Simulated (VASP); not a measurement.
The system is TlGa.

```xyz
2
Lattice="0.0000 3.0249 3.0249 3.0249 0.0000 3.0249 3.0249 3.0249 0.0000" Properties=species:S:1:pos:R:3 pbc="T T T"
Tl    0.0000    0.0000    0.0000
Ga    3.0249    3.0249    3.0249
```

The cell was built by a generator and needn't be a form met in nature.

| Item | Value |
| --- | --- |
| Program | VASP 6.6.1 |
| Task | relaxation of cell and atoms |
| Functional | r2SCAN |
| Potentials or basis | VASP PAW PBE potentials, release 64 (Tl_d, Ga_d) |
| Cutoff | 600 eV |
| k mesh | 8 × 8 × 8 |
| Occupations | methfessel-paxton, width 0.1 eV |
| Spin | no spin polarisation |

At the start: pressure -2.6 GPa; volume 27.68 Å³/atom.

Problem. Where does the relaxation end?

Solution. Over 3 steps the energy falls by 19.5 meV/atom and the volume is 25.45 Å³/atom (-8.0 %); space group Fm-3m (No. 225, to 0.05 Å).

Step by step:
| step | energy change (eV) | largest force (eV/Å) | pressure (GPa) | volume (Å³) |
| --- | --- | --- | --- | --- |
| 1 | 0.0000 | 0.0000 | -2.56 | 55.35 |
| 2 | -0.0368 | 0.0000 | -0.71 | 51.89 |
| 3 | -0.0391 | 0.0000 | -0.01 | 50.91 |

Final structure:
```
CELL_PARAMETERS angstrom
0.00000 2.94159 2.94159
2.94159 0.00000 2.94159
2.94159 2.94159 0.00000
ATOMIC_POSITIONS crystal
Tl 0.00000 0.00000 0.00000
Ga 0.50000 0.50000 0.50000
```

Caveat: the PAW data sets were made with another functional, which shifts forces and pressure a little.

The r2SCAN cell relaxation behind this (2 atoms in its input) took 4.7 min of wall time on one MPI rank of Intel Xeon Platinum 8375C (Ice Lake). Command: `mpirun -np 1 vasp_std > vasp.out`. The host was shared, so the time is rough.
